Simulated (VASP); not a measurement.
Consider the following.

```xyz
5
Lattice="4.4467 0.0000 0.0000 -2.2233 3.8509 0.0000 0.0000 0.0000 5.2064" Properties=species:S:1:pos:R:3 pbc="T T T"
Na     0.0000     2.5673     3.7491
Na     2.2233     1.2836     1.4573
Pd     0.0000     0.0000     0.0000
C      0.0000     0.0000     3.2284
C      0.0000     0.0000     1.9780
```

Level of theory: PBEsol GGA, VASP's PBE PAW potentials (set 64) (plane waves; VASP). Numerical set-up: 400 eV cut-off, 7×7×5 Γ-centred mesh, Gaussian smearing of 0.010 eV, potentials Na_pv Pd C.

At this cut-off the stress carries a Pulay error, which pulls relaxed volumes low.

Give the stress tensor in GPa (positive for a compressed cell).

```
-0.64   0.00   0.00
 0.00  -0.64   0.00
 0.00   0.00   2.08
```
The pressure is its mean diagonal, 0.27 GPa.

The structure comes from a computed database's Na2PdC2 entry (P-3m1); how it stands against other phases isn't given here. The cell was not relaxed at this level.
